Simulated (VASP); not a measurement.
These are HSE06 screened hybrid, VASP's PBE PAW potentials (set 64) (plane waves; VASP 6.6.1) values and carry that method's errors.

VASP ran on this input.

KPOINTS:
```
Automatic
0
G
  1 1 1
0 0 0
```

INCAR:
```
AEXX  =  0.25
ISIF  =  0
LWAVE  =  F
NELMIN  =  4
EDIFF  =  1E-5   ! SCF stop (eV)
LHFCALC  =  T
ISMEAR  =  0
LASPH  =  T
GGA  =  PE
NELM  =  50   ! most electronic steps
NELECT  =  262.0
SYSTEM  =  In32P33
ALGO  =  Normal   ! blocked Davidson
HFSCREEN  =  0.2
ISYM  =  0
LCHARG  =  F
LREAL  =  Auto   ! projection in real space or not
LMAXMIX  =  4   ! l cut-off of mixed one-centre charges
SIGMA  =  0.05   ! width (eV)
PRECFOCK  =  Fast
ENCUT  =  400
PREC  =  Normal
```

### POSCAR
```
In32P33
1
   11.9995217336     0.0000000000     0.0000000000
    0.0000000000    11.9995217336     0.0000000000
    0.0000000000     0.0000000000    11.9995217336
In P
32 33
Direct
  0.5009276673   0.0025462506   0.9998378121
  0.7452683400   0.2475488640   0.9988826056
  0.7484996006   0.9995237553   0.2470899462
  0.9990670072   0.9992301249   0.9989486366
  0.2509149824   0.2493564808   0.9984369648
  0.4992894789   0.5004994901   0.9984814572
  0.7509273823   0.7512078868   0.9990783348
  0.2502807841   0.9984581619   0.2460228454
  0.4990954063   0.2563697894   0.2555801367
  0.7591492207   0.5016356809   0.2403724100
  0.4981726056   0.9999768007   0.4987194186
  0.7565037307   0.2487481024   0.4980500753
  0.7487658358   0.0008131694   0.7495671232
  0.0036121182   0.5014888690   0.9984242450
  0.2487301787   0.7472102222   0.0000767921
  0.9918385619   0.2470575696   0.2413331360
  0.2490115382   0.4935305082   0.2514584171
  0.5004196499   0.7512789301   0.2461941530
  0.9969768576   0.9931850827   0.4974960746
  0.2136654989   0.2215677499   0.4868259946
  0.5405723479   0.5245721396   0.4841822188
  0.7530188962   0.7553858594   0.4969121758
  0.2517413497   0.9952775567   0.7545998176
  0.5074201683   0.2463703746   0.7460876909
  0.7545742306   0.4985170838   0.7551685456
  0.0014638519   0.7503601873   0.2468553215
  0.9958627634   0.5008707707   0.4982003667
  0.2522848732   0.7494732732   0.4990904158
  0.9954204696   0.2511475363   0.7551844602
  0.2415793361   0.5045353215   0.7470673466
  0.4980276744   0.7539255528   0.7545923183
  0.9999063104   0.7494523404   0.7498825865
  0.6213252160   0.1279235136   0.1287309202
  0.8753266297   0.3740107926   0.1141393535
  0.8753122986   0.1212426993   0.3727224177
  0.1245210782   0.1244363402   0.1218635178
  0.3755859668   0.3748433563   0.1230435777
  0.6259200605   0.6253123241   0.1222437365
  0.8751630182   0.8748672654   0.1237540749
  0.3709369197   0.1259998485   0.3746181178
  0.6395581545   0.3769627329   0.3690035259
  0.8751894046   0.6274506052   0.3721332294
  0.6285387935   0.1232773617   0.6180473448
  0.8754546249   0.3752210379   0.6262432698
  0.8721792895   0.1237146129   0.8763045183
  0.1273605866   0.6222840872   0.1274389039
  0.3749496194   0.8745823223   0.1205970482
  0.1136991603   0.3707505830   0.3699723655
  0.3781744154   0.6198809394   0.3755366346
  0.6230517183   0.8760473945   0.3735205225
  0.1141009787   0.1138777754   0.6362683952
  0.3720105676   0.3741796477   0.6265396444
  0.6353213748   0.6348529565   0.6360264232
  0.8742370645   0.8748303960   0.6271519643
  0.3768859606   0.1257123992   0.8720025550
  0.6244503206   0.3752501551   0.8737625664
  0.8772285337   0.6260637513   0.8763726155
  0.1276796799   0.8730807615   0.3731957799
  0.1214147724   0.6275973706   0.6187186456
  0.3752452156   0.8746511563   0.6250948735
  0.1257291618   0.3748462805   0.8737530739
  0.3727017788   0.6242387050   0.8724748749
  0.6255792941   0.8769663955   0.8760061781
  0.1242026580   0.8727104326   0.8764198028
  0.3674109671   0.3878645143   0.4540166853
```

POTCAR, in this order: In P (PBE.64 set). Program: vasp_gam. Read from the step before: WAVECAR.

The resulting files:

File OSZICAR:
```
       N       E                     dE             d eps       ncg     rms          rms(c)
DAV:   1    -0.314399686417E+03   -0.31440E+03   -0.14981E+01   328   0.710E+00    0.123E+01
DAV:   2    -0.314553090806E+03   -0.15340E+00   -0.71423E-01   392   0.136E+00    0.840E+00
DAV:   3    -0.314518737508E+03    0.34353E-01   -0.30355E-02   384   0.301E-01    0.492E+00
DAV:   4    -0.314502155688E+03    0.16582E-01   -0.10526E-02   384   0.157E-01    0.273E+00
DAV:   5    -0.314496318776E+03    0.58369E-02   -0.39508E-03   376   0.914E-02    0.146E+00
DAV:   6    -0.314494223889E+03    0.20949E-02   -0.10698E-03   356   0.498E-02    0.774E-01
DAV:   7    -0.314493462856E+03    0.76103E-03   -0.32787E-04   364   0.289E-02    0.405E-01
DAV:   8    -0.314493194195E+03    0.26866E-03   -0.11924E-04   364   0.184E-02    0.207E-01
DAV:   9    -0.314493105255E+03    0.88939E-04   -0.44517E-05   304   0.115E-02    0.104E-01
DAV:  10    -0.314493078003E+03    0.27252E-04   -0.15898E-05   212   0.743E-03    0.513E-02
DAV:  11    -0.314493071010E+03    0.69926E-05   -0.78048E-06   204   0.517E-03
   1 F= -.31449307E+03 E0= -.31449305E+03  d E =-.392402E-04
```

### OUTCAR
```
------------------------ aborting loop because EDIFF is reached ----------------------------------------
  volume of cell :     1727.79
      direct lattice vectors                 reciprocal lattice vectors
    11.999521734  0.000000000  0.000000000     0.083336655  0.000000000  0.000000000
     0.000000000 11.999521734  0.000000000     0.000000000  0.083336655  0.000000000
     0.000000000  0.000000000 11.999521734     0.000000000  0.000000000  0.083336655
  FREE ENERGIE OF THE ION-ELECTRON SYSTEM (eV)
  ---------------------------------------------------
  free  energy   TOTEN  =      -314.4930710105 eV

  energy  without entropy=     -314.4930317703  energy(sigma->0) =     -314.49305139

  exchange ACFDT corr.  =         0.00000000  see jH, gK, PRB 81, 115126
```
(Selected blocks of OUTCAR.)

OUTCAR:
```
 val. band max:        3.9324069632   @ k =   0.0000   0.0000   0.0000

 cond. band min:       4.2020522704   @ k =   0.0000   0.0000   0.0000


 Fermi energy:         4.0672296180

 k-point     1 :       0.0000    0.0000    0.0000
  band No.  band energies     occupation
      1     -10.5899      2.00000
      2      -9.2500      2.00000
      3      -8.5951      2.00000
      4      -8.5755      2.00000
      5      -8.5392      2.00000
      6      -8.5263      2.00000
      7      -8.5109      2.00000
      8      -8.3264      2.00000
      9      -8.0696      2.00000
     10      -8.0160      2.00000
     11      -7.9705      2.00000
     12      -7.9411      2.00000
     13      -7.9368      2.00000
     14      -7.9339      2.00000
     15      -7.9291      2.00000
     16      -7.9217      2.00000
     17      -7.9040      2.00000
     18      -7.8877      2.00000
     19      -7.8834      2.00000
     20      -7.8370      2.00000
     21      -7.8287      2.00000
     22      -7.8170      2.00000
     23      -7.7768      2.00000
     24      -7.4200      2.00000
     25      -7.2763      2.00000
     26      -7.2356      2.00000
     27      -7.1850      2.00000
     28      -7.1765      2.00000
     29      -7.1723      2.00000
     30      -7.1651      2.00000
     31      -7.1555      2.00000
     32      -7.1366      2.00000
     33      -5.8125      2.00000
     34      -3.3660      2.00000
     35      -3.1793      2.00000
     36      -3.0809      2.00000
     37      -3.0674      2.00000
     38      -2.9641      2.00000
     39      -2.9469      2.00000
     40      -2.9322      2.00000
     41      -2.9088      2.00000
     42      -2.8741      2.00000
     43      -2.8628      2.00000
     44      -2.8449      2.00000
     45      -2.8420      2.00000
     46      -2.6402      2.00000
     47      -2.2649      2.00000
     48      -2.1831      2.00000
     49      -2.1438      2.00000
     50      -2.1086      2.00000
     51      -2.0634      2.00000
...
```

This is a single-point run at fixed atomic positions: the SCF cycle converged, but the atoms were not relaxed with HSE06. The cell is charged, with a uniform compensating background. The supercell is sampled at Γ alone, which is coarse: total energies, pressure and levels can be off, energies of defects by several tenths of an eV. Unless said otherwise, spin-orbit coupling is left out, though it shifts the bands of the heavy elements here.

The cell is a supercell with a defect, built from InP (zinc blende): P_i, charge -1. The cell's shape comes from a PBE relaxation. The run is not spin-polarised, so no state with unpaired spins was tried.
